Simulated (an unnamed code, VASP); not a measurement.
# Cross-check of GeSe2 between VASP and the unnamed code, part 2 of 2

One calculation is typed for both programs; each brings its own data sets. How far apart do they land? Of the first pair: The structure shown is the start of the unnamed-code relaxation below; VASP solves that cell, so the two are compared at the walk's first step.

VASP 6.6.1 and the unnamed code.

So far: The structure; the unnamed code: relaxation, PBEsol with D3(BJ); VASP: single point, PBEsol with D3(BJ), start cell, pair 1.

### 3. VASP: single point, PBEsol with D3(BJ), start cell, pair 1 (continued)

Level of this step: PBEsol with D3(BJ); plane waves and PAW (Ge_d, Se) (VASP).

Numbers of over 12 decimals in the logs are rounded to 6 here.

From OUTCAR (step 3):

```text
ion  position               nearest neighbor table
   1  0.000  0.000  0.500-   2 2.63   3 2.63   3 2.63   2 2.63   3 2.63   2 2.63
   2  0.333  0.667  0.547-   1 2.63   1 2.63   1 2.63
   3  0.667  0.333  0.453-   1 2.63   1 2.63   1 2.63

  LATTYP: Found a hexagonal cell.
 ALAT       =     3.6400000000
 C/A-ratio  =     9.2032967033

 Subroutine GETGRP returns: Found 12 space group operations
 (whereof 12 operations were pure point group operations)

The static configuration has the point symmetry D_3d.

 Found      7 irreducible k-points:

   k-points           NKPTS =      7   k-points in BZ     NKDIM =      7   number of bands    NBANDS=     19

   dimension x,y,z NGX =    24 NGY =   24 NGZ =  224
   dimension x,y,z NGXF=    48 NGYF=   48 NGZF=  448

   ENCUT  =  410.0 eV  30.13 Ry    5.49 a.u.   6.01  6.01 55.31*2*pi/ulx,y,z

   NELECT =      26.0000    total number of electrons

 k-points in reciprocal lattice and weights: Automatic mesh
   0.00000000  0.00000000  0.00000000       0.028
   0.16666667 -0.00000000  0.00000000       0.167
   0.33333333  0.00000000  0.00000000       0.167
   0.50000000  0.00000000  0.00000000       0.083
   0.16666667  0.16666667  0.00000000       0.167
   0.33333333  0.16666667  0.00000000       0.333
   0.33333333  0.33333333  0.00000000       0.056

 dipolmoment           0.000000      0.000000      0.000000 electrons x Angstroem

 average (electrostatic) potential at core
       1 -83.0038       2 -61.7162       3 -61.7162

 E-fermi :  -3.9403

 k-point     1 :       0.0000    0.0000    0.0000
  band No.  band energies     occupation
    ...
      9      -5.6758      2.00000
     10      -4.3957      2.00000
     11      -4.3957      2.00000
     12      -3.9999      1.90312
     13      -3.9999      1.90312
     14      -2.9456      0.00000
     15      -0.8268      0.00000
     16       0.0565      0.00000
     17       0.0565      0.00000
     18       1.2852      0.00000
    ...

 k-point     2 :       0.1667   -0.0000    0.0000
  band No.  band energies     occupation
    ...
      9      -6.4947      2.00000
     10      -5.6434      2.00000
     11      -5.2692      2.00000
     12      -5.1887      2.00000
     13      -3.9416      1.03252
     14      -2.2958      0.00000
     15      -0.4072      0.00000
     16       0.5780      0.00000
     17       0.8666      0.00000
     18       1.6607      0.00000
    ...

 k-point     3 :       0.3333    0.0000    0.0000
  band No.  band energies     occupation
    ...
      9      -8.3193      2.00000
     10      -6.7879      2.00000
     11      -6.0504      2.00000
     12      -5.1218      2.00000
     13      -4.2773      2.00000
     14      -3.5547      0.00000
     15       0.0044      0.00000
     16       0.8205      0.00000
     17       1.0902      0.00000
     18       1.9193      0.00000
    ...

 Edisp (eV)   -0.56729

  Total      -2.69023    -2.69023    -2.78228     0.00000     0.00000     0.00000
  in kB     -11.21301   -11.21301   -11.59668     0.00000     0.00000     0.00000
  external pressure =      -11.34 kB  Pullay stress =        0.00 kB

  energy-cutoff  :      410.00
  volume of cell :      384.40
      direct lattice vectors                 reciprocal lattice vectors
     3.640000000  0.000000000  0.000000000     0.274725275  0.158612735  0.000000000
    -1.820000000  3.152332000  0.000000000     0.000000000  0.317225470  0.000000000
     0.000000000  0.000000000 33.500000000     0.000000000  0.000000000  0.029850746

 POSITION                                       TOTAL-FORCE (eV/Angst)
 -----------------------------------------------------------------------------------
      0.00000      0.00000     16.75000        -0.000000      0.000000     -0.000000
     -0.00000      2.10155     18.33000         0.000000     -0.000000     -0.856867
      1.82000      1.05078     15.17000        -0.000000     -0.000000      0.856867
 -----------------------------------------------------------------------------------
    total drift:                               -0.000000     -0.000000      0.000000

  FREE ENERGIE OF THE ION-ELECTRON SYSTEM (eV)
  ---------------------------------------------------
  free  energy   TOTEN  =       -13.4873710443 eV

  energy  without entropy=      -13.4823155136  energy(sigma->0) =      -13.48484328

 vacuum level on the upper side and lower side of the slab         1.665         1.665

 total charge
# of ion       s       p       d       tot
------------------------------------------
    1        1.107   0.951  10.088  12.146
    2        1.491   2.235   0.029   3.755
    3        1.491   2.235   0.029   3.755
--------------------------------------------------
tot          4.090   5.420  10.146  19.657

[... 3 further parts left out ...]
```

### 4. Differences

Known differences besides the potentials themselves: the unnamed code cuts the interaction across the vacuum, VASP repeats the sheet with a dipole correction (LDIPOL); the data sets hold 46 valence electrons in the unnamed code (on its PAW soft_1 files) and 26 in VASP; the cutoff is 420 eV in the unnamed code and 410 eV in VASP; the unnamed code makes its cores anew for this functional, VASP keeps those of its PBE data sets. Total energies have different zeros and are not compared.

Forces (eV/Å; atoms numbered as in POSCAR):

```
atom       unnamed x, y, z          VASP x, y, z
 Ge1   0.000, 0.000, 0.000   0.000, 0.000, 0.000
 Se2  0.000, 0.000, -0.874  0.000, 0.000, -0.857
 Se3   0.000, 0.000, 0.874   0.000, 0.000, 0.857
```

The forces differ by 7.9 meV/Å r.m.s., which is 1.9 % of the r.m.s. force of 0.404 eV/Å (both taken over all components). Where the cell holds vacuum, a pressure given here is an average over it and none of the material.

### 5. The unnamed code: relaxation, PBEsol with D3(BJ)

This run makes the geometry at which the two programs are then compared.

The structure compared here is the end of the unnamed-code relaxation.

This is the run of step 2 again, met here at its other cell.

### 6. VASP: single point, PBEsol with D3(BJ), relaxed cell, pair 2

The same cell, functional, mesh and smearing now go to VASP, with its own data sets.

Input file INCAR:

```
SYSTEM = GeSe2
PREC = Accurate
ENCUT = 410
EDIFF = 1E-06
NELM = 120
ISMEAR = -1
SIGMA = 0.02
LREAL = .FALSE.
ALGO = Normal
GGA = PS
IVDW = 12
NBANDS = 19
LORBIT = 11
LWAVE = .FALSE.
LCHARG = .FALSE.
ISIF = 2
LDIPOL = .TRUE.
IDIPOL = 3
DIPOL = 0.5 0.5 0.5
LVHAR = .TRUE.
LASPH = .TRUE.
GGA_COMPAT = .FALSE.
NELMDL = -8
KPAR = 2
```

Input file POSCAR:

```
GeSe2
1.0
    3.5312149065      0.0000000000      0.0000000000
   -1.7656074532      3.0581218152      0.0000000000
    0.0000000000      0.0000000000     33.5000000000
Ge Se
1 2
Direct
    0.0000000000      0.0000000000      0.5000000000
    0.3333333333      0.6666666667      0.5452842466
    0.6666666667      0.3333333333      0.4547157534
```

Input file KPOINTS:

```
Automatic mesh
0
Gamma
6 6 1
0 0 0
```

PAW data sets: Ge_d and Se (PBE family, release 64).

Run with:

```console
> mpirun -np 2 vasp_std
```

The program printed:

```text
[banner, memory and clock lines left out]
running    2 mpi-ranks, on    1 nodes
[...]
[... a notice as in an earlier step ...]

 LDA part: xc-table for (Slater+PW92), standard interpolation
 POSCAR, INCAR and KPOINTS ok, starting setup
[...]
entering main loop
       N       E                     dE             d eps       ncg     rms          rms(c)
DAV:   1     0.168066729064E+03    0.16807E+03   -0.97888E+03   322   0.100E+03
DAV:   2     0.986909646456E+01   -0.15820E+03   -0.14941E+03   344   0.219E+02
DAV:   3    -0.124140229438E+02   -0.22283E+02   -0.22133E+02   371   0.100E+02
DAV:   4    -0.131439429637E+02   -0.72992E+00   -0.72617E+00   380   0.235E+01
[...]
DAV:  22    -0.130139111677E+02   -0.20943E-05   -0.20747E-08   273   0.918E-04    0.388E-04
DAV:  23    -0.130139133107E+02   -0.21430E-05   -0.53273E-08   241   0.722E-04    0.133E-04
DAV:  24    -0.130139134521E+02   -0.14138E-06   -0.14714E-09   249   0.264E-04
   1 F= -.13623705E+02 E0= -.13621324E+02  d E =-.476262E-02
```

Parts of OUTCAR (step 6):

```text
 Edisp (eV)   -0.60979

  Total       0.01079     0.01079     0.02347     0.00000    -0.00000     0.00000
  in kB       0.04777     0.04777     0.10393     0.00000    -0.00000     0.00000
  external pressure =        0.07 kB  Pullay stress =        0.00 kB

 POSITION                                       TOTAL-FORCE (eV/Angst)
 -----------------------------------------------------------------------------------
      0.00000      0.00000     16.75000         0.000000      0.000000      0.000000
     -0.00000      2.03875     18.26702        -0.000000     -0.000000      0.031584
      1.76561      1.01937     15.23298         0.000000      0.000000     -0.031584
 -----------------------------------------------------------------------------------
    total drift:                                0.000000      0.000000      0.000000

  FREE ENERGIE OF THE ION-ELECTRON SYSTEM (eV)
  ---------------------------------------------------
  free  energy   TOTEN  =       -13.6237053623 eV

  energy  without entropy=      -13.6189427429  energy(sigma->0) =      -13.62132405

[... 1 part as in an earlier step ...]

[... 2 further parts left out ...]
[key lines of the parts left out:]
E-fermi :  -3.7287
```

### 7. Differences

What differs besides the data sets and the points named for the pairs above, as far as they apply: the data sets hold 46 valence electrons in the unnamed code (on its PAW soft_1 files) and 26 in VASP. Total energies have different zeros and are not compared.

The largest component of a force difference here is 25 meV/Å. Where the cell holds vacuum, a pressure given here is an average over it and none of the material.

### 8. Results

```json
{
 "r.m.s. force difference (single point, PBEsol with D3(BJ), start cell, pair 1)": "1.9 % of the r.m.s. force",
 "r.m.s. force difference (single point, PBEsol with D3(BJ), relaxed cell, pair 2)": "12 meV/Å"
}
```

In words: The r.m.s. force difference is 12 meV/Å (single point, PBEsol with D3(BJ), relaxed cell, pair 2), at about the 12 meV/Å picked in this series as the mark of a large difference. The data sets hold unlike numbers of valence electrons (46 in the unnamed code and 26 in VASP), so part of the differences may come from the potentials. Such differences can come from data sets, numerical settings and the points named under the comparisons, not from the functional's error against experiment.

[Lines on the potential files, build, host, timing and source positions are cut from VASP's logs without a mark.]

[Logs are printed without paths, hosts, clocks, repeated set-up lines and the standing remarks that a program may print on its own settings, such as how far it seeks lower states.]

[Hosts, paths, dates, database ids (printed as entryN), source tags and the programs' standing remarks are cut or masked in the printed files.]

[VASP runs that did not converge can be left out without a line of their own.]
